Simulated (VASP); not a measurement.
```xyz
2
Lattice="1.7778 -3.0792 0.0000 1.7778 3.0792 0.0000 0.0000 0.0000 5.5744" Properties=species:S:1:pos:R:3 pbc="T T T"
Tm     1.7778     1.0264     1.3936
Tm     1.7778    -1.0264     4.1808
```
Starting moments (μB, in the order of the record's atoms Tm Tm): 2.0 2.0.

The numbers are results of PBE GGA, VASP's PBE PAW potentials (set 64) (plane waves; VASP), not measurements. Run with 300 eV cut-off, 7×7×4 Γ-centred mesh, Fermi-Dirac smearing of 0.14 eV, potentials Tm.

At this cut-off the stress carries a Pulay error, which pulls relaxed volumes low. The open 4f shell is treated as valence, without a Hubbard U or spin–orbit coupling. Plain PBE describes such localised electrons poorly, so the moments and cell needn't match real thulium's. Only parallel (ferromagnetic) starting moments were tried.

Task: The ions, cell shape and volume are relaxed. What does this cell relax into?

Result: 
```xyz
2
Lattice="1.7690 -3.0640 0.0000 1.7690 3.0640 0.0000 0.0000 0.0000 5.6709" Properties=species:S:1:pos:R:3 pbc="T T T"
Tm     1.7690     1.0213     1.4177
Tm     1.7690    -1.0213     4.2532
```
Space group P6_3/mmc (194), at a tolerance of 0.03 Å. The cell ends with 2.38 μB, on the sites 1.26 1.26 μB.

Task: How do energy and volume change from the first to the last step?

Result: The energy (σ→0) changes by -3.3 meV/atom and the volume by +0.7 %, in 11 ionic steps.

The structure is a typed Tm crystal. This run relaxes it. Symmetry was kept, so distortions that lower it aren't found. The run is one of a series of settings (EDIFFG = -0.01, IBRION = 2, ISIF = 3, NSW = 50 against the base run), some of them coarse on purpose.
